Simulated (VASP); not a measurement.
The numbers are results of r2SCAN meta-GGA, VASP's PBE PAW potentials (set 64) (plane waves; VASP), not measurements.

VASP input:

### INCAR
```
SYSTEM = InAs
PREC = Accurate
ENCUT = 400
EDIFF = 1E-6
NELM = 100
ALGO = Normal
LREAL = .FALSE.
LASPH = .TRUE.
ISMEAR = 0
SIGMA = 0.05
METAGGA = R2SCAN
LMIXTAU = .TRUE.
LMAXMIX = 4
LWAVE = .FALSE.
LCHARG = .FALSE.
IBRION = 2
ISIF = 3
NSW = 60
EDIFFG = -0.01
```

### POSCAR
```
InAs
1.0
  0.0000000000   3.0535600000   3.0535600000
  3.0535600000   0.0000000000   3.0535600000
  3.0535600000   3.0535600000   0.0000000000
In As
1 1
Cartesian
  4.5803400000   4.5803400000   4.5803400000
  0.0000000000   0.0000000000   0.0000000000
```

KPOINTS:
```
Automatic mesh
0
Gamma
7 7 7
0 0 0
```

POTCAR, in this order: In_d As (PBE.64 set). Program: vasp_std.

Output of the run:

OSZICAR:
```
       N       E                     dE             d eps       ncg     rms          rms(c)
DAV:   1     0.666323520583E+02    0.66632E+02   -0.81579E+03   520   0.132E+03
DAV:   2    -0.342992353388E+02   -0.10093E+03   -0.97140E+02   525   0.293E+02
DAV:   3    -0.412803447995E+02   -0.69811E+01   -0.69441E+01   690   0.830E+01
DAV:   4    -0.414478607329E+02   -0.16752E+00   -0.16740E+00   580   0.154E+01
DAV:   5    -0.414541458048E+02   -0.62851E-02   -0.62847E-02   816   0.231E+00    0.609E+00
DAV:   6    -0.380207849839E+02    0.34334E+01   -0.21029E+00   630   0.365E+01    0.311E+00
DAV:   7    -0.380128187725E+02    0.79662E-02   -0.63204E-01   550   0.122E+01    0.149E+00
DAV:   8    -0.380086769480E+02    0.41418E-02   -0.37284E-01   535   0.791E+00    0.102E+00
DAV:   9    -0.380064776737E+02    0.21993E-02   -0.21675E-02   595   0.185E+00    0.766E-01
DAV:  10    -0.380190331903E+02   -0.12556E-01   -0.14874E-01   520   0.427E+00    0.457E-01
DAV:  11    -0.380520939999E+02   -0.33061E-01   -0.41982E-02   528   0.227E+00    0.236E-01
DAV:  12    -0.380527762805E+02   -0.68228E-03   -0.39906E-03   565   0.615E-01    0.218E-01
DAV:  13    -0.380496140483E+02    0.31622E-02   -0.30469E-03   525   0.754E-01    0.163E-01
DAV:  14    -0.380530118233E+02   -0.33978E-02   -0.25483E-03   540   0.556E-01    0.456E-02
DAV:  15    -0.380529637704E+02    0.48053E-04   -0.48510E-04   595   0.235E-01    0.461E-02
DAV:  16    -0.380530766030E+02   -0.11283E-03   -0.72749E-05   530   0.109E-01    0.344E-02
DAV:  17    -0.380531021791E+02   -0.25576E-04   -0.13977E-05   560   0.437E-02    0.273E-02
DAV:  18    -0.380531067586E+02   -0.45795E-05   -0.54754E-06   605   0.251E-02    0.228E-02
DAV:  19    -0.380531004567E+02    0.63019E-05   -0.24958E-05   665   0.417E-02    0.764E-03
DAV:  20    -0.380531020077E+02   -0.15510E-05   -0.55115E-06   560   0.252E-02    0.539E-03
DAV:  21    -0.380531017617E+02    0.24602E-06   -0.27099E-07   295   0.553E-03
   1 F= -.38053102E+02 E0= -.38053034E+02  d E =-.380531E+02
```

### OUTCAR
```
------------------------ aborting loop because EDIFF is reached ----------------------------------------
  FORCE on cell =-STRESS in cart. coord.  units (eV):
  Direction    XX          YY          ZZ          XY          YZ          ZX
  --------------------------------------------------------------------------------------
  Total        0.0138315      0.0138315      0.0138315     -0.0000000      0.0000000     -0.0000000
  in kB        0.3891614      0.3891614      0.3891614     -0.0000000      0.0000000     -0.0000000
  external PRESSURE =       0.3891614 kB  Pullay stress =       0.0000000 kB
  volume of cell :       56.94
      direct lattice vectors                 reciprocal lattice vectors
     0.000000000  3.053560000  3.053560000    -0.163743303  0.163743303  0.163743303
     3.053560000  0.000000000  3.053560000     0.163743303 -0.163743303  0.163743303
     3.053560000  3.053560000  0.000000000     0.163743303  0.163743303 -0.163743303
  FREE ENERGIE OF THE ION-ELECTRON SYSTEM (eV)
  ---------------------------------------------------
  free  energy   TOTEN  =       -38.0531017617 eV

  energy  without entropy=      -38.0529665889  energy(sigma->0) =      -38.05303418

 reached required accuracy - stopping structural energy minimisation
```
(Selected blocks of OUTCAR.)

The structure comes from a computed database's InAs entry (F-43m); how it stands against other phases isn't given here. The run relaxes the cell and ions at this level, and stops after one ionic step because the start already meets the criterion. The start is the result of an earlier pass.
